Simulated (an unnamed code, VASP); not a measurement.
# Cross-check of InS between VASP and the unnamed code, part 2 of 2

Aim: how closely do two programs agree when they are given the same cell, functional and k mesh? The cell is taken from a series of runs on this material, whose earlier steps may have relaxed, scaled, displaced or heated it; both programs get it as it stands.

VASP 6.6.1 and the unnamed code.

So far: Set-up; VASP: zone-centre phonons, PBEsol, pair 1.

### 3. The unnamed code: zone-centre phonons, PBEsol, pair 1

Level of this step: the unnamed code beside VASP: Kohn-Sham DFT, plane waves, PBEsol (unnamed code).

The unnamed code runs on its PAW soft_1 files.

The same cell, functional and mesh now go to the unnamed code, which takes its cutoff from its data sets.

The input, input.yaml:

```yaml
crystal:
  lattice:
    - [3.9595272061, 0.0, 0.0]
    - [-1.9797636031, 3.4290511475, 0.0]
    - [0.0, 0.0, 33.7]
  atoms:
    - { symbol: In, position: [0.3333333333, 0.6666666667, 0.3677133876] }
    - { symbol: In, position: [0.3333333333, 0.6666666667, 0.2851056035] }
    - { symbol: S, position: [0.6666666667, 0.3333333333, 0.4009365287] }
    - { symbol: S, position: [0.6666666667, 0.3333333333, 0.2518824624] }
  periodic: [true, true, false]
kpoints:
  mp_grid: { grid: [9, 9, 1] }
hamiltonian:
  xc: pbesol
  pseudopotentials: { kind: paw, paw: { folder: soft_1 }, xc_functional: pbe }
scf:
  occupations: { method: fixed }
output:
  eigenvalues: true
phonons:
  method: dfpt
```

Run with:

```bash
dft run input.yaml --threads 4 --pin off --max-ram 16384MiB --backend cpu --events-out ev --progress --plain --runs-dir out
```

Numbers of over 12 decimals in the logs are rounded to 6 here.

The log of the run:

```text
Warning: crystal.symmetry: narrowed to the stabiliser of the run's FFT grids — unitary ops 12 → 6. A phonons.method: dfpt run fills in the rows of the dynamical matrix that it does not solve by its symmetry operations, which is exact only for operations that map its FFT grids onto themselves: filled in by any other, the frequencies could depend on the order in which like atoms are typed, or, by more than the grids' own error, on where the crystal sits among the grids' points. Excluded: 6 operations. The run can therefore solve more perturbations, solve them on more k-points, or both, and cost more. [rest of the remark cut]
Engine: dft, aarch64-unknown-linux-gnu
Pseudopotentials: kind: paw
Pseudopotential: In, paw, valence charge 13, recommended cutoff 420 eV (normal), soft_1/In.paw
Pseudopotential: S, paw, valence charge 6, recommended cutoff 420 eV (normal), soft_1/S.paw
Functional definition: PBEsol
  exchange = pbesol_x
  correlation = pbesol_c
Crystal: 4 atoms, lattice volume = 457.559 Å³
Basis set: ecut = 420 eV, 9005 PW (Γ), exchange–correlation on 54×54×480 points (8 copies of the dense FFT grid, shifted against one another)
Bands: 23, of which v1, the nominal top of the filled ones, is band 19 counted from 1 (18 counted from 0)
Symmetry: 12 space group operations
k-points: 25 of 81 (irreducible under 2 space group operations, time reversal used)
Non-local potential: In, projectors of the file, l = 0: 2, l = 1: 2, l = 2: 2, l = 3: 1
Non-local potential: S, projectors of the file, l = 0: 2, l = 1: 2, l = 2: 1
PAW form: soft (Blöchl's): semilocal exchange-correlation on the pseudo side does not see the compensation charge
PAW frozen core: In, regenerated for the run's functional, and the local potential with it (the file was generated under x = pbe(κ = 0.804, μ = 0.219515), c = pbe(β = 0.066725))
PAW frozen core: S, regenerated for the run's functional, and the local potential with it (the file was generated under x = pbe(κ = 0.804, μ = 0.219515), c = pbe(β = 0.066725))
PAW one-centre angular grid: In, 590 points (default); XC on 64 Gauss nodes
PAW one-centre angular grid: S, 110 points (default); XC on 64 Gauss nodes
Initial density: superposition of atomic densities (neutral atoms: chi_scale 0, normalization atom)
Initial wavefunctions: pseudopotential atomic-orbital guess
Functional: x = pbesol(κ = 0.804, μ = 0.123457), c = pbesol(β = 0.046)
SCF iter   1: F=—  HF=-12823.511037 eV  |F-HF|=—  |Δ(HF+E_count)|=         —  Δρ=1.74e-2  dr2=2.77e0  ethr=3.10e-3  ⟨swp⟩=7.4  Hψ=3364  notcnv=0  defer=48
preconditioner: auto → Resta (q_TF=auto, 1.802 Å⁻¹)  ε∞=1.7  [insulator: Δε(μ)=1.638 eV  Ē_g=12.942 eV  n_scr=18 (ndim 8)  ℏωp=10.7 eV  f_vac=0.734  ε∞_Penn≈1.7  vacuum switching on, ρ_ref=1.2e-2 e/Å³]
SCF iter   2: F=—  HF=-12822.859467 eV  |F-HF|=—  |Δ(HF+E_count)|=   6.52e-1  Δρ=8.93e-3  dr2=6.65e-1  ethr=3.10e-3  ⟨swp⟩=5.0  Hψ=1695  notcnv=0  defer=49
SCF iter   3: F=—  HF=-12822.762338 eV  |F-HF|=—  |Δ(HF+E_count)|=   9.71e-2  Δρ=4.47e-3  dr2=1.09e-1  ethr=1.75e-3  ⟨swp⟩=4.6  Hψ=1340  notcnv=0  defer=50
SCF iter   4: F=—  HF=-12822.750025 eV  |F-HF|=—  |Δ(HF+E_count)|=   1.23e-2  Δρ=1.85e-3  dr2=1.52e-2  ethr=2.86e-4  ⟨swp⟩=3.6  Hψ=1259  notcnv=0  defer=50
SCF iter   5: F=—  HF=-12822.748675 eV  |F-HF|=—  |Δ(HF+E_count)|=   1.35e-3  Δρ=3.47e-4  dr2=7.26e-4  ethr=4.00e-5  ⟨swp⟩=2.9  Hψ=1083  notcnv=0  defer=50
SCF iter   6: F=—  HF=-12822.748726 eV  |F-HF|=—  |Δ(HF+E_count)|=   5.10e-5  Δρ=7.10e-5  dr2=2.69e-5  ethr=1.91e-6  ⟨swp⟩=3.2  Hψ=1513  notcnv=0  defer=50
SCF iter   7: F=—  HF=-12822.748731 eV  |F-HF|=—  |Δ(HF+E_count)|=   4.86e-6  Δρ=2.43e-5  dr2=6.31e-6  ethr=7.07e-8  ⟨swp⟩=2.7  Hψ=1198  notcnv=0  defer=50
SCF iter   8: F=—  HF=-12822.748730 eV  |F-HF|=—  |Δ(HF+E_count)|=   9.35e-7  Δρ=5.22e-6  dr2=2.05e-7  ethr=1.66e-8  ⟨swp⟩=3.5  Hψ=1190  notcnv=0  defer=50
SCF iter   9: F=—  HF=-12822.748765 eV  |F-HF|=—  |Δ(HF+E_count)|=   3.46e-5  Δρ=4.87e-7  dr2=9.04e-10  ethr=5.40e-10  ⟨swp⟩=3.7  Hψ=1557  notcnv=0  defer=49
SCF iter  10: F=—  HF=-12822.748765 eV  |F-HF|=—  |Δ(HF+E_count)|=  6.48e-10  Δρ=2.07e-7  dr2=2.31e-10  ethr=1.00e-12  ⟨swp⟩=23.0  Hψ=7194  notcnv=0
SCF iter  11: F=-12822.748765 eV  HF=-12822.748765 eV  |F-HF|=8.19e-11  |Δ(HF+E_count)|=  1.09e-11  Δρ=3.10e-8  dr2=5.81e-12  ethr=1.00e-12  ⟨swp⟩=8.6  Hψ=3743  notcnv=0
SCF 1 converged in 11 iterations: F = -12822.748765 eV  dr2 = 5.81e-12
  greatest PAW one-centre occupation: 0.982 electrons in one spin orbital (limit 2), on the In atom at site 0 (counted from 0), in its partial waves of l = 2
DFPT response loops at Γ: preconditioner auto → none (the input reference at scf.mixing.eps_inf says where Resta's filter doesn't serve); β = 0.50; Broyden in place of MSR1
SCF converged after 11 iterations
Free energy (F): -12822.748765 eV
Harris-Foulkes:  -12822.748765 eV  (|F-HF|=8.19e-11)
Internal energy: -12822.748765 eV  (E = F + TS)
E sigma→0 (E₀):  -12822.748765 eV
Fermi energy:    -6.222130 eV
--- Per-component energies (eV) ---
  E_band       = -594.938065
  E_kinetic    = 645.670243
  E_local      = -62849.720117  (includes V_loc(G=0)·N_el)
  E_nonlocal   = 726.647824
  E_hartree    = 30899.280444
  E_xc         = -457.198005
  E_vxc        = -341.516681  (∫ρ·V_xc dr)
  E_paw        = -9461.082383  (= ΣΔE_a)
  E_vpaw       = -574.580419  (= ΣTr[D̂ρ^β])
  E_aug_tail   = 0.000261  (compensation charges beyond the density's cutoff)
  E_ewald      = 27673.057263
  E_core_change = 0.595706  (= ΣΔE_core)
  E_smearing   = -0.000000  (= −TS)
  E_closure    = 0.000000  (closes the sum)
  Σ components = -12822.748765   (vs F -12822.748765, Δ=0.00e0)
--- Band table (eV; the first three rows and the last of 25) ---
  k-point 0: bands = [... 15 lower, -7.2877, -7.2147, -7.2147, -6.3196, -4.8517, -3.4686, -1.1414, -1.1414]
  k-point 1: bands = [... 15 lower, -7.7174, -7.4238, -7.3346, -6.2356, -4.3070, -2.9694, -1.7295, -1.0032]
  k-point 2: bands = [... 15 lower, -8.1236, -7.7383, -7.6141, -6.2553, -3.6409, -3.0960, -1.6041, -1.1431]
  k-point 24: bands = [... 15 lower, -8.7390, -8.6589, -7.8761, -6.6600, -3.1377, -3.0025, -1.8983, -0.8173]
--- Phonons (Γ-DFPT): 8 representative perturbations + reference, on 25 of 81 k-points (Σ response iterations 33) ---
  ASR residual: 3.457e-5 → 0.000e0 eV/Å²; symmetrization residual: 3.608e-5 eV/Å²
  The last average, over the group as it would stand without the narrowing to the FFT grids, took up to 4.761e-6 eV/Å² of the zone centre's force constants
  ASR residual per site (eV/Å²): 1.38e-5 1.96e-5 1.99e-5 3.46e-5
  Γ frequencies (cm⁻¹): 0.00 0.00 0.00 42.21 42.21 132.92 239.36 239.36 241.48 241.48 261.12 270.09
  non-analytic LO–TO correction: not included (Born effective charges unavailable; polar crystals: no LO–TO splitting at Γ)
```

The job ended after 80 s (4 threads of Arm Neoverse V1, shared host; peak memory 1.5 GiB).

### 4. Comparison

Known differences besides the potentials themselves: fixed occupations in the unnamed code, narrow Gaussian smearing in VASP; the unnamed code cuts the interaction across the vacuum, VASP repeats the sheet without a dipole correction; the cutoff is 420 eV in the unnamed code and 500 eV in VASP; the unnamed code makes its cores anew for this functional, VASP keeps those of its PBE data sets. Total energies have different zeros and are not compared.

Both answers:

```
                  quantity  unnamed  VASP  difference
optical mode 1 to 2 (cm⁻¹)    42.2   38.3        +3.9
     optical mode 3 (cm⁻¹)   132.9  132.7     +0.20 %
optical mode 4 to 5 (cm⁻¹)   239.4  238.2     +0.47 %
optical mode 6 to 7 (cm⁻¹)   241.5  240.2     +0.55 %
     optical mode 8 (cm⁻¹)   261.1  260.9     +0.07 %
     optical mode 9 (cm⁻¹)   270.1  270.9     -0.31 %
```

Modes are paired by rising frequency, not by their patterns, so a pair may set unlike modes beside each other; they are those without the splitting of longitudinal modes. Where the cell holds vacuum, a pressure given here is an average over it and none of the material.

### 5. The unnamed code: zone-centre phonons, PBEsol, pair 2

Second derivatives magnify differences that forces hide, and they need a tight electronic threshold.

The cell is taken from a series of runs on this material, whose earlier steps may have relaxed, scaled, displaced or heated it; both programs get it as it stands.

input.yaml, the sections that differ from step 3:

```yaml
crystal:
  lattice:
    - [3.9979692178, 0.0, 0.0]
    - [-1.9989846089, 3.4623429062, 0.0]
    - [0.0, 0.0, 33.7]
  atoms:
    - { symbol: In, position: [0.3333333333, 0.6666666667, 0.3677459079] }
    - { symbol: In, position: [0.3333333333, 0.6666666667, 0.2850730832] }
    - { symbol: S, position: [0.6666666667, 0.3333333333, 0.4002843877] }
    - { symbol: S, position: [0.6666666667, 0.3333333333, 0.2525346034] }
  periodic: [true, true, false]
# kpoints, hamiltonian, scf, output, phonons: as in step 3
```

The log of the run:

```text
[...]
Crystal: 4 atoms, lattice volume = 466.487 Å³
Basis set: ecut = 420 eV, 9221 PW (Γ), exchange–correlation on 54×54×480 points (8 copies of the dense FFT grid, shifted against one another)
Bands: 23, of which v1, the nominal top of the filled ones, is band 19 counted from 1 (18 counted from 0)
Symmetry: 12 space group operations
[...]
k-point 1: bands = [... 15 lower, -7.7314, -7.4672, -7.3751, -6.1823, -4.4152, -3.0735, -1.8065, -1.1038]
  k-point 2: bands = [... 15 lower, -8.0688, -7.7747, -7.6476, -6.2056, -3.7323, -3.1500, -1.6911, -1.1517]
  k-point 24: bands = [... 15 lower, -8.6848, -8.6536, -7.8155, -6.6244, -3.1096, -3.0432, -1.9054, -0.8478]
[...]
ASR residual: 1.935e-5 → 0.000e0 eV/Å²; symmetrization residual: 4.059e-5 eV/Å²
[...]
ASR residual per site (eV/Å²): 1.94e-5 1.65e-5 5.85e-6 2.87e-6
[...]
[key lines of the parts left out:]
SCF converged after 11 iterations
Free energy (F): -12822.708619 eV
Fermi energy:    -6.168570 eV
```

It took 89 s on 4 threads of Arm Neoverse V1, shared host; peak memory 1.5 GiB.

### 6. VASP: zone-centre phonons, PBEsol, pair 2

The same cell, functional and mesh now go to VASP, with its own data sets.

The input, INCAR:

```
SYSTEM = InS
PREC = Accurate
ENCUT = 500
EDIFF = 1E-08
NELM = 120
ISMEAR = 0
SIGMA = 0.01
LREAL = .FALSE.
ALGO = Normal
GGA = PS
NBANDS = 25
LORBIT = 11
LWAVE = .FALSE.
LCHARG = .FALSE.
ISIF = 2
IBRION = 8
LASPH = .TRUE.
GGA_COMPAT = .FALSE.
EFERMI = MIDGAP
NELMDL = -8
KPAR = 2
```

The input, POSCAR:

```
InS
1.0
    3.9979692178      0.0000000000      0.0000000000
   -1.9989846089      3.4623429062      0.0000000000
    0.0000000000      0.0000000000     33.7000000000
In S
2 2
Direct
    0.3333333333      0.6666666667      0.3677459079
    0.3333333333      0.6666666667      0.2850730832
    0.6666666666      0.3333333334      0.4002843877
    0.6666666666      0.3333333334      0.2525346034
```

The input, KPOINTS:

```
Automatic mesh
0
Gamma
9 9 1
0 0 0
```

The projector-augmented-wave data sets are In_d and S (PBE family, release 64).

Run with:

```bash
mpirun -np 2 vasp_std
```

The log of the run:

```text
[banner, memory and clock lines left out]
running    2 mpi-ranks, on    1 nodes
[...]
[... a notice as in an earlier step ...]

 LDA part: xc-table for (Slater+PW92), standard interpolation
 POSCAR, INCAR and KPOINTS ok, starting setup
[...]
entering main loop
       N       E                     dE             d eps       ncg     rms          rms(c)
DAV:   1     0.301818503150E+03    0.30182E+03   -0.14614E+04   688   0.113E+03
DAV:   2     0.214800521528E+02   -0.28034E+03   -0.27646E+03   703   0.288E+02
DAV:   3    -0.165373024799E+02   -0.38017E+02   -0.37794E+02   837   0.127E+02
DAV:   4    -0.174342252163E+02   -0.89692E+00   -0.89526E+00   748   0.263E+01
[...]
DAV:  30    -0.166996198628E+02   -0.30242E-07    0.20120E-10   507   0.707E-05    0.121E-05
DAV:  31    -0.166996198756E+02   -0.12796E-07    0.32159E-10   450   0.429E-05    0.582E-06
DAV:  32    -0.166996198789E+02   -0.33106E-08    0.41999E-10   425   0.354E-05
   1 F= -.16699620E+02 E0= -.16699620E+02  d E =0.000000E+00
[...]
RMM:  12    -0.103558761046E+00   -0.17734E-07    0.53460E-08  4310   0.376E-05    0.101E-05
RMM:  13    -0.103558706302E+00    0.54743E-07   -0.25775E-08  3909   0.197E-05    0.201E-05
RMM:  14    -0.103558704921E+00    0.13816E-08   -0.21789E-08  3851   0.126E-05    0.474E-06
 first order change of Fermi-energy  -0.46440E-05
 force on displaced ion       3 direction 1 :  -5.250  -0.001  -0.000
 Linear response progress:
  Degree of freedom:   4/  4
       N       E                     dE             d eps       ncg     rms          rms(c)
RMM:   1    -0.135778048662E+00   -0.13578E+00    0.28583E-02  1185   0.180E+00
RMM:   2    -0.133370659868E+00    0.24074E-02   -0.40325E-03   991   0.573E-01    0.171E-01
RMM:   3    -0.133442944018E+00   -0.72284E-04   -0.11825E-03  1120   0.233E-01    0.604E-02
RMM:   4    -0.133479404592E+00   -0.36461E-04   -0.18903E-04  1125   0.739E-02    0.336E-02
[...]
RMM:  18    -0.133443577991E+00   -0.43701E-07    0.71180E-08  1156   0.383E-05    0.537E-06
RMM:  19    -0.133443602863E+00   -0.24872E-07    0.16889E-08  1161   0.220E-05    0.649E-06
RMM:  20    -0.133443612595E+00   -0.97319E-08    0.31139E-08  1126   0.198E-05    0.480E-06
 first order change of Fermi-energy  -0.56682E+00
 force on displaced ion       3 direction 3 :   0.000  -0.000  -5.946
 Linear response finished
```

OUTCAR, selected parts (step 6):

```text
  Total       -2.3848728     -2.3848728     -0.0212562      0.0000000      0.0000000     -0.0000000
  in kB       -8.1909896     -8.1909896     -0.0730057      0.0000000      0.0000000     -0.0000000
  external PRESSURE =      -5.4849949 kB  Pullay stress =       0.0000000 kB

 POSITION                                       TOTAL-FORCE (eV/Angst)
 -----------------------------------------------------------------------------------
     -0.00000      2.30823     12.39304         0.000000      0.000000     -0.014135
     -0.00000      2.30823      9.60696         0.000000      0.000000      0.014135
      1.99898      1.15411     13.48958        -0.000000     -0.000000      0.011375
      1.99898      1.15411      8.51042        -0.000000     -0.000000     -0.011375
 -----------------------------------------------------------------------------------
    total drift:                                0.000000     -0.000000     -0.000123

[... 1 part as in an earlier step ...]

[... 1 further part left out ...]
```

### 7. Differences

Compared:

```
                  quantity  unnamed  VASP  difference
optical mode 1 to 2 (cm⁻¹)    42.1   41.8        +0.4
     optical mode 3 (cm⁻¹)   132.2  132.0     +0.14 %
optical mode 4 to 5 (cm⁻¹)   235.4  234.6     +0.34 %
optical mode 6 to 7 (cm⁻¹)   237.5  236.6     +0.37 %
     optical mode 8 (cm⁻¹)   253.9  253.5     +0.13 %
     optical mode 9 (cm⁻¹)   263.4  264.1     -0.23 %
```

Modes are paired by rising frequency, not by their patterns, so a pair may set unlike modes beside each other; they are those without the splitting of longitudinal modes. Where the cell holds vacuum, a pressure given here is an average over it and none of the material.

### 8. Summary of results

- r.m.s. difference of the optical zone-centre modes, each program's sorted by frequency (zone-centre phonons, PBEsol, pair 1): 2.0 cm⁻¹
- difference in optical mode 6 to 7 (zone-centre phonons, PBEsol, pair 1): +0.6 %
- r.m.s. difference of the optical zone-centre modes, each program's sorted by frequency (zone-centre phonons, PBEsol, pair 2): 0.63 cm⁻¹

**Reading.** The r.m.s. difference of the optical zone-centre modes, each program's sorted by frequency is 2.0 cm⁻¹ (zone-centre phonons, PBEsol, pair 1). Among the rows given in per cent, the largest difference of the zone-centre phonons, PBEsol, pair 1 pair is in optical mode 6 to 7, +0.6 %. Such differences can come from data sets, numerical settings and the points named under the comparisons, not from the functional's error against experiment.

[Lines on the potential files, build, host, timing and source positions are cut from VASP's logs without a mark.]

[Logs are printed without paths, hosts, clocks, repeated set-up lines and the standing remarks that a program may print on its own settings, such as how far it seeks lower states.]

[Hosts, paths, dates, database ids (printed as entryN), source tags and the programs' standing remarks are cut or masked in the printed files.]

[VASP runs that did not converge can be left out without a line of their own.]
